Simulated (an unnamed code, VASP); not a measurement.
# Cross-check of TiO2 between VASP and the unnamed code, part 2 of 2

Aim: how closely do two programs agree when they are given the same cell, functional and k mesh? The structure shown is the start of the unnamed-code relaxation below; VASP solves that cell, so the two are compared at the walk's first step.

VASP 6.6.1 and the unnamed code.

So far. Step 4 (Differences): The forces differ by 26 meV/Å r.m.s., which is 1.9 % of the r.m.s. force of 1.341 eV/Å (both taken over all components). Where the cell holds vacuum, a pressure given here is an average over it and none of the material.

### 6. VASP: single point, PBE, start cell, pair 2

Level of this step: PBE, no spin polarisation; plane waves and PAW (Ti_sv, O) (VASP).

The same cell, functional and mesh now go to VASP, with its own data sets.

File INCAR:

```
SYSTEM = TiO2
PREC = Accurate
ENCUT = 520
EDIFF = 1E-06
NELM = 120
ISMEAR = 0
SIGMA = 0.01
LREAL = .FALSE.
ALGO = Normal
GGA = PE
NBANDS = 45
LASPH = .TRUE.
LORBIT = 11
LWAVE = .FALSE.
LCHARG = .FALSE.
ISIF = 2
LDIPOL = .TRUE.
IDIPOL = 3
DIPOL = 0.5 0.5 0.353
LVHAR = .TRUE.
GGA_COMPAT = .FALSE.
EFERMI = MIDGAP
NELMDL = -8
KPAR = 2
```

File POSCAR:

```
TiO2
1.0
    4.4841290000      2.5889130000      0.0000000000
    0.0000000000      5.1778260000      0.0000000000
    0.0000000000      0.0000000000     28.3080000000
Ti O
3 6
Direct
    0.9999999629      0.9999999628      0.3454854458
    0.3333332962      0.3333332961      0.3532569945
    0.6666666295      0.6666666294      0.3610285432
    0.9981187034      0.3370958201      0.3873406811
    0.3370958201      0.6647853650      0.3873406811
    0.6647853651      0.9981187033      0.3873406811
    0.3295707722      0.0018812272      0.3191733079
    0.6685478890      0.3295707722      0.3191733079
    0.0018812273      0.6685478889      0.3191733079
```

File KPOINTS:

```
Automatic mesh
0
Gamma
6 6 1
0 0 0
```

Potentials, in the order of the species: Ti_sv and O (PBE family, release 64).

Started as:

```bash
> mpirun -np 2 vasp_std
```

Numbers of over 12 decimals in the logs are rounded to 6 here.

The program printed:

```text
[banner, memory and clock lines left out]
running    2 mpi-ranks, on    1 nodes
[...]
LDA part: xc-table for (Slater+PW92), standard interpolation
 POSCAR, INCAR and KPOINTS ok, starting setup
[...]
entering main loop
       N       E                     dE             d eps       ncg     rms          rms(c)
DAV:   1     0.829344466299E+03    0.82934E+03   -0.33540E+04   896   0.129E+03
DAV:   2     0.610403710849E+02   -0.76830E+03   -0.74966E+03  1000   0.366E+02
DAV:   3    -0.919333625499E+02   -0.15297E+03   -0.15194E+03   923   0.167E+02
DAV:   4    -0.103629130792E+03   -0.11696E+02   -0.11670E+02  1152   0.496E+01
[...]
DAV:  27    -0.795275348058E+02   -0.57749E-05   -0.34929E-07   370   0.380E-03    0.138E-03
DAV:  28    -0.795275382673E+02   -0.34615E-05   -0.10583E-07   370   0.242E-03    0.647E-04
DAV:  29    -0.795275391001E+02   -0.83274E-06   -0.55504E-08   360   0.113E-03
   1 F= -.79527539E+02 E0= -.79527539E+02  d E =0.000000E+00
```

From OUTCAR (step 6):

```text
  Total        2.0745025      2.0745023      1.1469799     -0.0000001      0.0000000      0.0000000
  in kB        5.0569633      5.0569630      2.7959645     -0.0000001      0.0000000      0.0000000
  external PRESSURE =       4.3032969 kB  Pullay stress =       0.0000000 kB

 POSITION                                       TOTAL-FORCE (eV/Angst)
 -----------------------------------------------------------------------------------
      4.48413      7.76674      9.78000         0.000000      0.000000      0.156922
      1.49471      2.58891     10.00000         0.000000      0.000000      0.000000
      2.98942      5.17783     10.22000         0.000000      0.000000     -0.156922
      4.47569      4.32947     10.96484         0.308345     -0.134557      0.236354
      1.51158      4.31485     10.96484        -0.270703     -0.199756      0.236354
      2.98098      6.88916     10.96484        -0.037643      0.334314      0.236354
      1.47784      0.86297      9.03516         0.270703      0.199756     -0.236354
      2.99785      3.43727      9.03516        -0.308345      0.134557     -0.236354
      0.00844      3.46649      9.03516         0.037643     -0.334314     -0.236354
 -----------------------------------------------------------------------------------
    total drift:                                0.001906      0.003308     -0.001481

  FREE ENERGIE OF THE ION-ELECTRON SYSTEM (eV)
  ---------------------------------------------------
  free  energy   TOTEN  =       -79.5275391001 eV

  energy  without entropy=      -79.5275391001  energy(sigma->0) =      -79.52753910

[... 3 further parts left out ...]
[key lines of the parts left out:]
E-fermi :  -5.0436
```

The run ends at a pressure of 0.43 GPa, with forces up to 0.41 eV/Å.

### 7. Side by side

What differs besides the data sets and the points named for the pairs above, as far as they apply: fixed occupations in the unnamed code, narrow Gaussian smearing in VASP; the cutoff is 420 eV in the unnamed code and 520 eV in VASP. Total energies have different zeros and are not compared.

Forces (eV/Å; atoms numbered as in POSCAR):

| atom | unnamed code x, y, z | VASP x, y, z |
| --- | --- | --- |
| Ti1 | 0.000, 0.000, 0.111 | 0.000, 0.000, 0.157 |
| Ti2 | 0.000, 0.000, 0.000 | 0.000, 0.000, 0.000 |
| Ti3 | 0.000, 0.000, -0.111 | 0.000, 0.000, -0.157 |
| O4 | 0.283, -0.102, 0.176 | 0.308, -0.135, 0.236 |
| O5 | -0.230, -0.194, 0.176 | -0.271, -0.200, 0.236 |
| O6 | -0.053, 0.296, 0.176 | -0.038, 0.334, 0.236 |
| O7 | 0.230, 0.194, -0.176 | 0.271, 0.200, -0.236 |
| O8 | -0.283, 0.102, -0.176 | -0.308, 0.135, -0.236 |
| O9 | 0.053, -0.296, -0.176 | 0.038, -0.334, -0.236 |

The forces differ by 37 meV/Å r.m.s., which is 18.5 % of the r.m.s. force of 0.198 eV/Å (both taken over all components). Where the cell holds vacuum, a pressure given here is an average over it and none of the material.

### 8. The unnamed code: relaxation, PBE

The two programs are compared at the cell with which this relaxation starts, whose forces are those of its first step. This pair takes another cell of the material, with 6 atoms against 9 for the pair before.

The structure compared here is the start of the unnamed-code relaxation; VASP solves that cell, so the two are compared at the walk's first step.

File input.yaml:

```yaml
crystal:
  lattice:
    - [2.9894192626, 0.0, 0.0]
    - [0.0, 5.1778260479, 0.0]
    - [0.0, 0.0, 28.308]
  atoms:
    - { symbol: Ti, position: [0.0, 0.0058653992, 0.358084861] }
    - { symbol: Ti, position: [0.5, 0.4941346008, 0.3484291987] }
    - { symbol: O, position: [0.0, 0.3303518998, 0.3872753751] }
    - { symbol: O, position: [0.5, 0.8363147668, 0.3874060679] }
    - { symbol: O, position: [0.5, 0.1696481002, 0.3192386845] }
    - { symbol: O, position: [1.0, 0.6636852332, 0.3191079918] }
  periodic: [true, true, false]
kpoints:
  mp_grid: { grid: [8, 6, 1] }
hamiltonian:
  xc: pbe
scf:
  occupations: { method: fixed }
output:
  forces: true
  stress: true
  eigenvalues: true
relax:
  adjacent_minimum: "off"
  f_tol: 0.002
  max_steps: 120
  cell: { stress_2d_tol: 0.005 }
```

Started as:

```bash
> dft run input.yaml --threads 8 --pin off --max-ram 14336MiB --backend cpu --events-out ev --progress --plain --runs-dir out
```

The program printed:

```text
[...]
Crystal: 6 atoms, lattice volume = 438.171 Å³
Basis set: ecut = 420 eV, 8479 PW (Γ), exchange–correlation on 40×72×384 points (8 copies of the dense FFT grid, shifted against one another)
Bands: 30, of which v1, the nominal top of the filled ones, is band 24 counted from 1 (23 counted from 0)
Symmetry: 4 space group operations
[...]
k-points: 20 of 48
[...]
cell:  # Å, volume = 439.5344 Å³
    - [2.996078, 0.0, 0.0]
    - [0.0, 5.182396, 0]
    - [0.0, 0, 28.308]
  atoms:
    - { symbol: Ti, position: [0, 0.00633055, 0.359890] }
    - { symbol: Ti, position: [0.5, 0.493669, 0.346624] }
    - { symbol: O, position: [0, 0.333951, 0.387023] }
    - { symbol: O, position: [0.5, 0.834397, 0.388114] }
    - { symbol: O, position: [0.5, 0.166049, 0.319491] }
    - { symbol: O, position: [1.0, 0.665603, 0.318400] }
[key lines of the parts left out:]
SCF converged after 7 iterations
Free energy (F): -7276.673013 eV
Fermi energy:    -8.235702 eV
P = ½ c Tr σ = 0.0009 N/m
```

The job ended after 24 s (8 threads of Arm Neoverse V2, shared host; peak memory 1.2 GiB).

### 9. VASP: single point, PBE, start cell, pair 3

The same cell, functional and mesh now go to VASP, with its own data sets.

Changes to INCAR since step 6:

```diff
@@ -10,3 +10,3 @@
 GGA = PE
-NBANDS = 45
+NBANDS = 30
 LASPH = .TRUE.
```

File POSCAR:

```
TiO2
1.0
    2.9894190000      0.0000000000      0.0000000000
    0.0000000000      5.1778260000      0.0000000000
    0.0000000000      0.0000000000     28.3080000000
Ti O
2 4
Direct
    0.0000000836      0.0058653960      0.3580848523
    0.5000000836      0.4941346040      0.3484292073
    0.0000000836      0.3303519662      0.3872753639
    0.5000000836      0.8363147004      0.3874060690
    0.5000000836      0.1696480338      0.3192386958
    0.0000000836      0.6636852996      0.3191079907
```

File KPOINTS:

```
Automatic mesh
0
Gamma
8 6 1
0 0 0
```

Started as:

```bash
> mpirun -np 2 vasp_std
```

The program printed:

```text
[banner, memory and clock lines left out]
running    2 mpi-ranks, on    1 nodes
[...]
LDA part: xc-table for (Slater+PW92), standard interpolation
 POSCAR, INCAR and KPOINTS ok, starting setup
[...]
entering main loop
       N       E                     dE             d eps       ncg     rms          rms(c)
DAV:   1     0.536219691077E+03    0.53622E+03   -0.22373E+04  1536   0.128E+03
DAV:   2     0.341142298290E+02   -0.50211E+03   -0.48948E+03  1662   0.364E+02
DAV:   3    -0.625802020973E+02   -0.96694E+02   -0.95890E+02  1788   0.162E+02
DAV:   4    -0.691451074167E+02   -0.65649E+01   -0.65514E+01  1790   0.429E+01
[...]
DAV:  27    -0.530145798629E+02   -0.41648E-05   -0.21213E-07   630   0.316E-03    0.714E-04
DAV:  28    -0.530145844304E+02   -0.45675E-05   -0.12667E-07   648   0.183E-03    0.350E-04
DAV:  29    -0.530145851720E+02   -0.74160E-06   -0.43185E-08   600   0.131E-03
   1 F= -.53014585E+02 E0= -.53014585E+02  d E =0.000000E+00
```

From OUTCAR (step 9):

```text
  Total        1.0278771      1.2464003      0.6020132      0.0000000      0.1880166      0.0000000
  in kB        3.7584461      4.5574793      2.2012691      0.0000000      0.6874853      0.0000000
  external PRESSURE =       3.5057315 kB  Pullay stress =       0.0000000 kB

 POSITION                                       TOTAL-FORCE (eV/Angst)
 -----------------------------------------------------------------------------------
      0.00000      0.03037     10.13667         0.000000     -0.109251      0.059099
      1.49471      2.55854      9.86333         0.000000      0.109251     -0.059099
      0.00000      1.71050     10.96299         0.000000      0.168665      0.171678
      1.49471      4.33029     10.96669         0.000000     -0.054868      0.184408
      1.49471      0.87841      9.03701         0.000000     -0.168665     -0.171678
      0.00000      3.43645      9.03331         0.000000      0.054868     -0.184408
 -----------------------------------------------------------------------------------
    total drift:                               -0.001910     -0.000197      0.000675

  FREE ENERGIE OF THE ION-ELECTRON SYSTEM (eV)
  ---------------------------------------------------
  free  energy   TOTEN  =       -53.0145851720 eV

  energy  without entropy=      -53.0145851720  energy(sigma->0) =      -53.01458517

[... 3 further parts left out ...]
[key lines of the parts left out:]
E-fermi :  -5.0854
```

The run ends at a pressure of 0.35 GPa, with forces up to 0.24 eV/Å.

### 10. Side by side

Forces (eV/Å; atoms numbered as in POSCAR):

| atom | unnamed code x, y, z | VASP x, y, z |
| --- | --- | --- |
| Ti1 | 0.000, -0.082, 0.088 | 0.000, -0.109, 0.059 |
| Ti2 | 0.000, 0.082, -0.088 | 0.000, 0.109, -0.059 |
| O3 | 0.000, 0.130, 0.106 | 0.000, 0.169, 0.172 |
| O4 | 0.000, -0.027, 0.128 | 0.000, -0.055, 0.184 |
| O5 | 0.000, -0.130, -0.106 | 0.000, -0.169, -0.172 |
| O6 | 0.000, 0.027, -0.128 | 0.000, 0.055, -0.184 |

The forces differ by 35 meV/Å r.m.s., which is 32.0 % of the r.m.s. force of 0.111 eV/Å (both taken over all components). Where the cell holds vacuum, a pressure given here is an average over it and none of the material.

### 11. Results

- r.m.s. force difference (single point, PBE, start cell, pair 1): 1.9 % of the r.m.s. force
- r.m.s. force difference (single point, PBE, start cell, pair 2): 37 meV/Å
- r.m.s. force difference (single point, PBE, start cell, pair 3): 35 meV/Å

**Reading.** The r.m.s. force difference is 37 meV/Å (single point, PBE, start cell, pair 2), beyond the 12 meV/Å picked in this series as the mark of a large difference. What causes the difference of the single point, PBE, start cell, pair 2 pair stays open here. What causes the difference of the single point, PBE, start cell, pair 3 pair stays open here. 6 further pairs of this series are not shown here. Such differences can come from data sets, numerical settings and the points named under the comparisons, not from the functional's error against experiment.

[Lines on the potential files, build, host, timing and source positions are cut from VASP's logs without a mark.]

[Logs are printed without paths, hosts, clocks, repeated set-up lines and the standing remarks that a program may print on its own settings, such as how far it seeks lower states.]

[Hosts, paths, dates, database ids (printed as entryN), source tags and the programs' standing remarks are cut or masked in the printed files.]

[VASP runs that did not converge can be left out without a line of their own.]
